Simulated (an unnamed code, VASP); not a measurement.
## One calculation of Cd2SO, two programs

File POSCAR:

```
Cd2SO
1.0
    3.8592867240      0.0000000000      0.0000000000
   -1.9296433620      3.3422403435      0.0000000000
    0.0000000000      0.0000000000      6.3534433022
O S Cd
1 1 2
Direct
    0.6666666667      0.3333333333      0.0049300252
    0.3333333333      0.6666666667      0.4914436408
    0.6666666667      0.3333333333      0.6613578965
    0.3333333333      0.6666666667      0.0922684375
```

Contents of INCAR.step1:

```
PREC = Accurate ; ENCUT = 520
EDIFF = 1E-5 ; ISMEAR = -1
SIGMA = 0.02 ; LREAL = F
LASPH = T ; NELM = 100
ALGO = Normal ; ISIF = 2
LWAVE = T ; LCHARG = F
NBANDS = 26 ; GGA = PE
```

Contents of INCAR.step2:

```
PREC = Accurate ; ENCUT = 520
EDIFF = 1E-7 ; ISMEAR = -1
SIGMA = 0.02 ; LREAL = F
LASPH = T ; NELM = 100
ALGO = Normal ; ISIF = 2
LWAVE = F ; LCHARG = F
GGA = PE ; LHFCALC = T
HFSCREEN = 0.2079 ; PRECFOCK = Normal
NBANDS = 26 ; ISTART = 1
```

The input KPOINTS:

```
regular mesh
0
Gamma
  6 6 2
```

Input for the unnamed code:

```yaml
crystal:
  lattice:
    - [3.859286724, 0.0, 0.0]
    - [-1.929643362, 3.3422403435, 0.0]
    - [0.0, 0.0, 6.3534433022]
  atoms:
    - { symbol: O, position: [0.6666666667, 0.3333333333, 0.0049300252] }
    - { symbol: S, position: [0.3333333333, 0.6666666667, 0.4914436408] }
    - { symbol: Cd, position: [0.6666666667, 0.3333333333, 0.6613578965] }
    - { symbol: Cd, position: [0.3333333333, 0.6666666667, 0.0922684375] }
kpoints:
  mp_grid: { grid: [6, 6, 2] }
hamiltonian:
  xc: hse06
scf:
  occupations: { method: fermi_dirac, width: 0.02 }
  n_extra_bands: 5
output:
  forces: true
  stress: true
  eigenvalues: true
  write_density: true
  write_potential: true
  elf: true
  volumetric_format: npy
```

The cell was built by a generator and needn't be a form met in nature.

Alike in both runs: task single point; functional HSE06; k mesh 6 × 6 × 2; occupations fermi-dirac, width 0.02 eV; no spin polarisation.

```csv
,VASP,unnamed code
version,VASP 6.6.1,unnamed code
potentials or method,"VASP PAW PBE potentials, release 64 (O, S, Cd)","plane waves, PAW"
plane-wave cutoff (eV),520,420
valence electrons in the cell,36,52
```

|  | VASP | unnamed code | unnamed code less VASP |
| --- | --- | --- | --- |
| pressure (GPa) | 0.8 | 0.2 | -0.64 |
| largest component of the traceless stress (GPa) | 0.04 | 0.16 | +0.123 |
| rms of the force components (eV/Å) | 0.045 | 0.037 | -0.0080 |

Atom by atom the forces differ by 0.025 eV/Å (rms over components). The two sets of potentials don't hold the same shells in valence. The unnamed code warned: «stress_exchange_threshold_loose».

Caveats: the k mesh is coarse (spacing up to 0.49 Å⁻¹), so the values aren't converged, least of all with exact exchange; the PAW data sets were made with another functional, which shifts forces and pressure a little (VASP).

How long it took:

- unnamed code: 42 s of wall time on 4 threads (processor not recorded), started by `dft run input.yaml --threads 4 --pin off --max-ram 3686MiB --backend cpu --events-out ev --progress --plain --runs-dir out`.

Each run was timed once on a host shared with other jobs, which can slow it. A run may also have computed things that aren't shown. The unnamed code was a development build. These times show the scale of the cost.
